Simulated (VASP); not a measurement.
# Si32HC32 (a cell with a defect): single point with PBEsol

System: Si32HC32 (a cell with a defect).

```
Si C H
1.0
     8.71371    0.00000    0.00000
     0.00000    8.71371    0.00000
     0.00000    0.00000    8.71371
Si C H
32 32 1
Direct
  0.99933 0.00111 0.99907
  0.99976 0.00035 0.49833
  0.00079 0.50080 0.99916
  0.00081 0.50084 0.49817
  0.49953 0.99878 0.99954
  0.49901 0.99893 0.49767
  0.49633 0.50585 0.00890
  0.50050 0.49999 0.49814
  0.24921 0.25068 0.99932
  0.24860 0.24970 0.49776
  0.24896 0.75104 0.99952
  0.24978 0.75025 0.49892
  0.75019 0.24827 0.99942
  0.75023 0.25066 0.49832
  0.75034 0.75148 0.99945
  0.75038 0.75103 0.49810
  0.24918 0.00036 0.24889
  0.24853 0.99894 0.74815
  0.24903 0.50084 0.24994
  0.24900 0.49998 0.74965
  0.74994 0.00109 0.24847
  0.75040 0.99877 0.74866
  0.75005 0.50080 0.24996
  0.75961 0.50577 0.74544
  0.99892 0.25033 0.24805
  0.00071 0.25024 0.74865
  0.99989 0.75084 0.24903
  0.00121 0.75139 0.74842
  0.49951 0.25023 0.24988
  0.49403 0.23678 0.74307
  0.49928 0.75141 0.25037
  0.50033 0.75089 0.74945
  0.12467 0.12598 0.12387
  0.12493 0.12524 0.62394
  0.12499 0.62571 0.12452
  0.12571 0.62527 0.62435
  0.62386 0.12677 0.12265
  0.62628 0.12337 0.62283
  0.62609 0.62741 0.12632
  0.62617 0.62535 0.62441
  0.37442 0.37519 0.12568
  0.37556 0.37410 0.62468
  0.37471 0.87536 0.12468
  0.37522 0.87493 0.62435
  0.87272 0.37644 0.12186
  0.87655 0.37519 0.62352
  0.87507 0.87636 0.12420
  0.87556 0.87537 0.62385
  0.37480 0.12524 0.37407
  0.37376 0.12340 0.87537
  0.37520 0.62528 0.37483
  0.37531 0.62534 0.87533
  0.87476 0.12597 0.37377
  0.87345 0.12681 0.87302
  0.87541 0.62572 0.37414
  0.87714 0.62738 0.87518
  0.12427 0.37557 0.37339
  0.12498 0.37534 0.87442
  0.12508 0.87557 0.37420
  0.12459 0.87627 0.87438
  0.62530 0.37534 0.37412
  0.62196 0.38119 0.87101
  0.62526 0.87626 0.37373
  0.62528 0.87544 0.87442
  0.53925 0.43900 0.78946
```

* Program: VASP 6.6.1
* Task: single point
* Functional: PBEsol
* Potentials or basis: VASP PAW PBE potentials, release 64 (Si, C, H)
* Cutoff: 520 eV
* k mesh: 1 × 1 × 1, shifted
* Occupations: fermi-dirac, width 0.05 eV
* Spin: no spin polarisation
* Dipole correction: no
* Charge: 1
* Further INCAR settings: LREAL = Auto; ALGO = Normal; EDIFF = 1e-06; NBANDS = 166; ISYM = 0; NELECT = 256.0

```yaml
Largest_force: 0.084 eV/Å
```

Forces on the atoms (eV/Å):
```
Si   0.041  0.027  0.038
Si   0.035  0.034  0.037
Si   0.021  0.032  0.038
Si   0.027  0.045  0.035
Si   0.036  0.032  0.033
Si   0.062  0.034  0.046
Si   0.028  0.015  0.005
Si   0.035  0.036  0.016
Si   0.031  0.021  0.037
Si   0.039  0.026  0.038
Si   0.034  0.042  0.034
Si   0.039  0.043  0.037
Si   0.017  0.029  0.016
Si   0.036  0.023  0.031
Si   0.030  0.031  0.031
Si   0.037  0.045  0.035
Si   0.036  0.034  0.031
Si   0.046  0.032  0.058
Si   0.032  0.048  0.028
Si   0.011  0.037  0.033
Si   0.035  0.028  0.037
Si   0.034  0.032  0.033
Si   0.036  0.034  0.022
Si   0.008  0.016  0.029
Si   0.030  0.035  0.027
Si   0.034  0.026  0.033
Si   0.033  0.043  0.031
Si   0.030  0.035  0.046
Si   0.038  0.026  0.034
Si   0.033  0.017  0.032
Si   0.047  0.036  0.028
Si   0.027  0.034  0.027
C   -0.028 -0.023 -0.029
C   -0.027 -0.017 -0.034
C   -0.027 -0.040 -0.023
C   -0.031 -0.032 -0.033
C   -0.038 -0.026 -0.018
C   -0.019 -0.025 -0.044
C   -0.037 -0.042 -0.023
C   -0.051 -0.040 -0.006
C   -0.040 -0.033 -0.037
C   -0.029 -0.042 -0.022
C   -0.046 -0.034 -0.035
C   -0.041 -0.026 -0.039
C   -0.037 -0.042 -0.030
C   -0.045 -0.040 -0.030
C   -0.046 -0.046 -0.029
C   -0.048 -0.042 -0.036
C   -0.041 -0.014 -0.031
C   -0.055 -0.032 -0.033
C   -0.035 -0.033 -0.037
C   -0.010 -0.040 -0.056
C   -0.033 -0.027 -0.029
C   -0.017 -0.034 -0.039
C   -0.030 -0.041 -0.034
C   -0.021 -0.043 -0.037
C   -0.035 -0.040 -0.038
C   -0.023 -0.035 -0.043
C   -0.031 -0.042 -0.035
C   -0.038 -0.050 -0.048
C   -0.035 -0.036 -0.028
C    0.019  0.003  0.018
C   -0.039 -0.045 -0.045
C   -0.029 -0.035 -0.037
H   -0.016  0.062 -0.017
```

Levels at points of the mesh, in eV from the Fermi level:
| k point | band 125 | band 126 | band 127 | band 128 | band 129 | band 130 | band 131 | band 132 |
| --- | --- | --- | --- | --- | --- | --- | --- | --- |
| (0.25, 0.25, 0.25) | -1.53 | -1.51 | -1.17 | -1.15 | 1.15 | 1.23 | 1.24 | 2.43 |

It took 30 min on 1 thread of AMD EPYC 7R43 64-Core Processor (Zen 3), with other jobs on the host, peak memory 0.78 GiB.

Caveat: the k points lie up to 0.72 Å⁻¹ apart; the cell carries a net charge on a neutralising background, which shifts energy and pressure; the cell is charged against a uniform background, so pressure and absolute levels hang on convention; the PAW data sets were made with another functional, which shifts forces and pressure a little.
